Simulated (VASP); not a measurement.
These are PBEsol GGA, VASP's PBE PAW potentials (set 64) (plane waves; VASP 6.6.1) values and carry that method's errors.

The input files of a VASP run:

### POSCAR
```
Na2S
1
    0.0000000000     3.2461743378     3.2461743378
    3.2461743378     0.0000000000     3.2461743378
    3.2461743378     3.2461743378     0.0000000000
Na S
2 1
Direct
  0.2500000000   0.2500000000   0.2500000000
  0.7500000000   0.7500000000   0.7500000000
  0.0000000000   0.0000000000   0.0000000000
```

KPOINTS:
```
Automatic mesh
0
Gamma
7 7 7
0 0 0
```

### INCAR
```
NSW  =  1   ! most ionic steps
LCHARG  =  .FALSE.
NELM  =  100   ! most electronic steps
PREC  =  Accurate
LWAVE  =  .FALSE.
EDIFF  =  1E-8
IBRION  =  8
LREAL  =  .FALSE.   ! projection in real space or not
LASPH  =  .TRUE.
ISMEAR  =  0   ! Gaussian
GGA  =  PS   ! PBEsol
ENCUT  =  400
SIGMA  =  0.01   ! width (eV)
SYSTEM  =  Na2S
LEPSILON  =  .TRUE.
ALGO  =  Normal   ! blocked Davidson
```

POTCAR, in this order: Na_pv S (PBE.64 set). Program: vasp_std.

What VASP printed:

### OSZICAR
```
...
RMM:   7    -0.438263218306E+00    0.33598E-09   -0.20237E-08  1026   0.917E-04
 Linear response to external field, progress :
  Direction:   1
       N       E                     dE             d eps       ncg     rms          rms(c)
RMM:   1    -0.459696154656E+00   -0.45970E+00   -0.11265E+00  1639   0.642E+00
RMM:   2    -0.558725363997E+00   -0.99029E-01   -0.44493E-02  2208   0.122E+00    0.149E+00
RMM:   3    -0.503746829128E+00    0.54979E-01   -0.91511E-02  1906   0.118E+00    0.720E-01
RMM:   4    -0.523686119306E+00   -0.19939E-01   -0.81720E-02  2051   0.114E+00    0.240E-01
RMM:   5    -0.550168343963E+00   -0.26482E-01   -0.55212E-03  2041   0.493E-01    0.988E-02
RMM:   6    -0.548863607478E+00    0.13047E-02   -0.27444E-04  1959   0.101E-01    0.614E-02
RMM:   7    -0.548244324818E+00    0.61928E-03   -0.70181E-04  1972   0.960E-02    0.185E-02
RMM:   8    -0.549105429881E+00   -0.86111E-03   -0.20271E-05  1890   0.331E-02    0.406E-03
RMM:   9    -0.549096107904E+00    0.93220E-05   -0.29768E-06  2146   0.925E-03    0.412E-03
RMM:  10    -0.549133853601E+00   -0.37746E-04   -0.62812E-06  1965   0.773E-03    0.865E-04
RMM:  11    -0.549128257732E+00    0.55959E-05   -0.13281E-07  1925   0.230E-03    0.516E-04
RMM:  12    -0.549124554002E+00    0.37037E-05   -0.42220E-07  2168   0.112E-03    0.110E-04
RMM:  13    -0.549123683861E+00    0.87014E-06    0.15560E-07  1936   0.367E-04    0.301E-05
RMM:  14    -0.549123240956E+00    0.44290E-06   -0.30944E-07  1407   0.118E-04    0.281E-05
RMM:  15    -0.549123213637E+00    0.27319E-07   -0.13030E-07   922   0.740E-05    0.424E-06
 Linear response to external field, progress :
  Direction:   2
       N       E                     dE             d eps       ncg     rms          rms(c)
RMM:   1    -0.459573906557E+00   -0.45957E+00   -0.11253E+00  1649   0.642E+00
RMM:   2    -0.559109422804E+00   -0.99536E-01   -0.47153E-02  2220   0.121E+00    0.149E+00
RMM:   3    -0.503738284519E+00    0.55371E-01   -0.91281E-02  1909   0.118E+00    0.719E-01
RMM:   4    -0.523724840646E+00   -0.19987E-01   -0.82490E-02  2056   0.115E+00    0.241E-01
RMM:   5    -0.550216978527E+00   -0.26492E-01   -0.54957E-03  2047   0.494E-01    0.991E-02
RMM:   6    -0.548866378652E+00    0.13506E-02   -0.30176E-04  1964   0.101E-01    0.598E-02
RMM:   7    -0.548208300627E+00    0.65808E-03   -0.71110E-04  1980   0.968E-02    0.187E-02
RMM:   8    -0.549109581699E+00   -0.90128E-03   -0.54172E-06  1884   0.340E-02    0.372E-03
RMM:   9    -0.549103712796E+00    0.58689E-05   -0.83168E-07  2145   0.961E-03    0.370E-03
RMM:  10    -0.549135286679E+00   -0.31574E-04   -0.24835E-06  1970   0.719E-03    0.794E-04
RMM:  11    -0.549129006544E+00    0.62801E-05   -0.69238E-07  1946   0.216E-03    0.472E-04
RMM:  12    -0.549124978668E+00    0.40279E-05   -0.12201E-07  2206   0.106E-03    0.880E-05
RMM:  13    -0.549124528387E+00    0.45028E-06    0.10317E-06  1856   0.303E-04    0.274E-05
RMM:  14    -0.549124047950E+00    0.48044E-06    0.78019E-07  1178   0.974E-05    0.218E-05
RMM:  15    -0.549124127183E+00   -0.79233E-07    0.25395E-07   771   0.621E-05    0.411E-06
 Linear response to external field, progress :
  Direction:   3
       N       E                     dE             d eps       ncg     rms          rms(c)
RMM:   1    -0.460026624367E+00   -0.46003E+00   -0.11298E+00  1649   0.642E+00
RMM:   2    -0.559108722526E+00   -0.99082E-01   -0.47181E-02  2220   0.121E+00    0.149E+00
RMM:   3    -0.503738291070E+00    0.55370E-01   -0.91291E-02  1909   0.118E+00    0.719E-01
RMM:   4    -0.523723940655E+00   -0.19986E-01   -0.82483E-02  2055   0.115E+00    0.241E-01
RMM:   5    -0.550216267199E+00   -0.26492E-01   -0.54933E-03  2045   0.494E-01    0.991E-02
RMM:   6    -0.548866399767E+00    0.13499E-02   -0.30170E-04  1962   0.101E-01    0.598E-02
RMM:   7    -0.548207495694E+00    0.65890E-03   -0.70994E-04  1977   0.967E-02    0.187E-02
RMM:   8    -0.549109462924E+00   -0.90197E-03   -0.13133E-05  1882   0.340E-02    0.372E-03
RMM:   9    -0.549103714769E+00    0.57482E-05   -0.72697E-07  2147   0.961E-03    0.370E-03
RMM:  10    -0.549135341076E+00   -0.31626E-04   -0.28486E-06  1974   0.719E-03    0.792E-04
RMM:  11    -0.549129071444E+00    0.62696E-05   -0.95355E-07  1940   0.216E-03    0.474E-04
RMM:  12    -0.549125050720E+00    0.40207E-05    0.55440E-07  2190   0.106E-03    0.872E-05
RMM:  13    -0.549124572435E+00    0.47828E-06    0.33535E-07  1862   0.304E-04    0.274E-05
RMM:  14    -0.549124110349E+00    0.46209E-06    0.79725E-07  1169   0.966E-05    0.213E-05
RMM:  15    -0.549124177562E+00   -0.67212E-07    0.28010E-07   781   0.616E-05    0.393E-06
 Linear response DOF=           2
 Linear response progress:
  Degree of freedom:   1/  2
       N       E                     dE             d eps       ncg     rms          rms(c)
RMM:   1    -0.158558574242E+00   -0.15856E+00   -0.32165E-01  1867   0.699E+00
RMM:   2    -0.162451582551E+00   -0.38930E-02   -0.22732E-02  2912   0.132E+00    0.197E-02
RMM:   3    -0.162569151109E+00   -0.11757E-03   -0.46656E-04  3024   0.235E-01    0.928E-03
RMM:   4    -0.162600234172E+00   -0.31083E-04   -0.85060E-05  3628   0.102E-01    0.349E-03
RMM:   5    -0.162606551552E+00   -0.63174E-05   -0.34524E-06  3337   0.175E-02    0.170E-03
RMM:   6    -0.162613505061E+00   -0.69535E-05   -0.38055E-07  3443   0.811E-03    0.623E-04
RMM:   7    -0.162612571334E+00    0.93373E-06    0.33832E-07  3606   0.278E-03    0.294E-04
RMM:   8    -0.162612108132E+00    0.46320E-06   -0.59541E-08  3554   0.119E-03    0.133E-04
RMM:   9    -0.162611718314E+00    0.38982E-06    0.18256E-07  3087   0.728E-04    0.268E-05
RMM:  10    -0.162611785504E+00   -0.67190E-07    0.10028E-08  3812   0.366E-04    0.153E-05
RMM:  11    -0.162611710123E+00    0.75381E-07    0.97006E-08  3707   0.208E-04    0.124E-05
RMM:  12    -0.162611704452E+00    0.56702E-08    0.72803E-08  3791   0.121E-04    0.792E-06
 Linear response progress:
  Degree of freedom:   2/  2
       N       E                     dE             d eps       ncg     rms          rms(c)
RMM:   1    -0.109806128518E+00   -0.10981E+00    0.57725E-02  2186   0.172E+00
RMM:   2    -0.110482228984E+00   -0.67610E-03   -0.14885E-03  1918   0.272E-01    0.793E-02
RMM:   3    -0.110919145579E+00   -0.43692E-03   -0.29317E-04  1922   0.970E-02    0.370E-02
RMM:   4    -0.111423699073E+00   -0.50455E-03   -0.18798E-04  1850   0.679E-02    0.180E-02
RMM:   5    -0.111410033009E+00    0.13666E-04   -0.14657E-05  1992   0.274E-02    0.677E-03
RMM:   6    -0.111413699517E+00   -0.36665E-05   -0.56059E-07  2113   0.644E-03    0.636E-03
RMM:   7    -0.111432343875E+00   -0.18644E-04   -0.11342E-06  1766   0.534E-03    0.278E-03
RMM:   8    -0.111428304643E+00    0.40392E-05   -0.54376E-08  2030   0.164E-03    0.111E-03
RMM:   9    -0.111422877939E+00    0.54267E-05   -0.13256E-07  1907   0.114E-03    0.160E-04
RMM:  10    -0.111424057535E+00   -0.11796E-05   -0.11423E-06  2118   0.300E-04    0.171E-04
RMM:  11    -0.111424843218E+00   -0.78568E-06   -0.46408E-07  2016   0.155E-04    0.104E-04
RMM:  12    -0.111424915370E+00   -0.72152E-07    0.11581E-06  2187   0.746E-05    0.277E-05
RMM:  13    -0.111424875760E+00    0.39610E-07    0.54937E-07  2096   0.216E-05    0.210E-05
RMM:  14    -0.111424854784E+00    0.20976E-07   -0.38014E-08  2035   0.179E-05    0.199E-06
RMM:  15    -0.111424856393E+00   -0.16081E-08   -0.47627E-08  1587   0.985E-06    0.126E-06
 Linear response finished
```

File OUTCAR:
```
------------------------ aborting loop because EDIFF is reached ----------------------------------------

 HEAD OF MICROSCOPIC STATIC DIELECTRIC TENSOR (INDEPENDENT PARTICLE, excluding Hartree and local field effects)
 ------------------------------------------------------
           3.958447    -0.000000     0.000000
          -0.000000     3.958447    -0.000000
           0.000000     0.000000     3.958447
 ------------------------------------------------------

 MACROSCOPIC STATIC DIELECTRIC TENSOR (including local field effects in DFT)
 ------------------------------------------------------
           3.558685    -0.000000    -0.000000
          -0.000000     3.558685     0.000000
          -0.000000    -0.000000     3.558685
 ------------------------------------------------------

 PIEZOELECTRIC TENSOR (including local field effects)  for field in x, y, z        (e  Angst)
          XX          YY          ZZ          XY          YZ          ZX
  --------------------------------------------------------------------------------
  x     0.00000     0.00000     0.00000     0.00000     0.00000     0.00000
  y     0.00000     0.00000     0.00000     0.00000     0.00000     0.00000
  z     0.00000     0.00000     0.00000     0.00000     0.00000     0.00000

 PIEZOELECTRIC TENSOR (including local field effects)  for field in x, y, z        (C/m^2)
          XX          YY          ZZ          XY          YZ          ZX
  --------------------------------------------------------------------------------
  x     0.00000     0.00000     0.00000     0.00000     0.00000     0.00000
  y     0.00000     0.00000     0.00000     0.00000     0.00000     0.00000
  z     0.00000     0.00000     0.00000     0.00000     0.00000     0.00000

 BORN EFFECTIVE CHARGES (including local field effects) (in |e|, cummulative output)
 ---------------------------------------------------------------------------------
 ion    1
    1     0.95415     0.00000     0.00000
    2     0.00000     0.95415     0.00000
    3     0.00000     0.00000     0.95415
 ion    2
    1     0.95415     0.00000     0.00000
    2     0.00000     0.95415     0.00000
    3     0.00000     0.00000     0.95415
 ion    3
    1    -1.90830     0.00000     0.00000
    2     0.00000    -1.90830     0.00000
    3     0.00000     0.00000    -1.90830

   1 f  =    6.241554 THz    39.216841 2PiTHz  208.195836 cm-1    25.812982 meV
             X         Y         Z           dx          dy          dz
      1.623087  1.623087  1.623087     0.451440   -0.016785    0.000000
      4.869262  4.869262  4.869262     0.451440   -0.016785   -0.000000
      0.000000  0.000000  0.000000    -0.768780    0.028585    0.000000

   2 f  =    6.241554 THz    39.216841 2PiTHz  208.195836 cm-1    25.812982 meV
             X         Y         Z           dx          dy          dz
      1.623087  1.623087  1.623087    -0.016785   -0.451440   -0.000000
      4.869262  4.869262  4.869262    -0.016785   -0.451440    0.000000
      0.000000  0.000000  0.000000     0.028585    0.768780    0.000000

   3 f  =    6.241554 THz    39.216841 2PiTHz  208.195836 cm-1    25.812982 meV
             X         Y         Z           dx          dy          dz
      1.623087  1.623087  1.623087     0.000000    0.000000   -0.451752
      4.869262  4.869262  4.869262     0.000000    0.000000   -0.451752
      0.000000  0.000000  0.000000     0.000000    0.000000    0.769311

   4 f  =    5.684232 THz    35.715083 2PiTHz  189.605571 cm-1    23.508084 meV
             X         Y         Z           dx          dy          dz
      1.623087  1.623087  1.623087     0.707107   -0.000000   -0.000000
      4.869262  4.869262  4.869262    -0.707107    0.000000    0.000000
      0.000000  0.000000  0.000000    -0.000000    0.000000    0.000000

   5 f  =    5.684232 THz    35.715083 2PiTHz  189.605571 cm-1    23.508084 meV
             X         Y         Z           dx          dy          dz
      1.623087  1.623087  1.623087    -0.000000    0.707107    0.000000
      4.869262  4.869262  4.869262    -0.000000   -0.707107   -0.000000
      0.000000  0.000000  0.000000     0.000000   -0.000000    0.000000

   6 f  =    5.684232 THz    35.715083 2PiTHz  189.605571 cm-1    23.508084 meV
             X         Y         Z           dx          dy          dz
      1.623087  1.623087  1.623087     0.000000    0.000000   -0.707107
      4.869262  4.869262  4.869262     0.000000   -0.000000    0.707107
      0.000000  0.000000  0.000000    -0.000000   -0.000000    0.000000

   7 f/i=    0.017137 THz     0.107678 2PiTHz    0.571644 cm-1     0.070875 meV
             X         Y         Z           dx          dy          dz
      1.623087  1.623087  1.623087     0.231213    0.492403   -0.000000
      4.869262  4.869262  4.869262     0.231213    0.492403   -0.000000
      0.000000  0.000000  0.000000     0.271544    0.578294    0.000000

   8 f/i=    0.017137 THz     0.107678 2PiTHz    0.571644 cm-1     0.070875 meV
             X         Y         Z           dx          dy          dz
      1.623087  1.623087  1.623087     0.000000    0.000000    0.543985
      4.869262  4.869262  4.869262     0.000000    0.000000    0.543985
      0.000000  0.000000  0.000000     0.000000    0.000000    0.638874

   9 f/i=    0.017137 THz     0.107678 2PiTHz    0.571644 cm-1     0.070875 meV
             X         Y         Z           dx          dy          dz
      1.623087  1.623087  1.623087    -0.492403    0.231213   -0.000000
      4.869262  4.869262  4.869262    -0.492403    0.231213   -0.000000
      0.000000  0.000000  0.000000    -0.578294    0.271544    0.000000

 MACROSCOPIC STATIC DIELECTRIC TENSOR IONIC CONTRIBUTION
 ------------------------------------------------------
           3.195853     0.000000    -0.000000
           0.000000     3.195853    -0.000000
          -0.000000    -0.000000     3.195853
 ------------------------------------------------------

 ELASTIC MODULI CONTR FROM IONIC RELAXATION (kBar)
 Direction    XX          YY          ZZ          XY          YZ          ZX
 --------------------------------------------------------------------------------
 XX          -0.0000     -0.0000     -0.0000     -0.0000      0.0000      0.0000
...
```
(Selected blocks of OUTCAR.)

The dielectric response may not be converged in the k-mesh; for small gaps it tends to come out too large.

The compound is Na2S in the antifluorite structure. It was relaxed first.
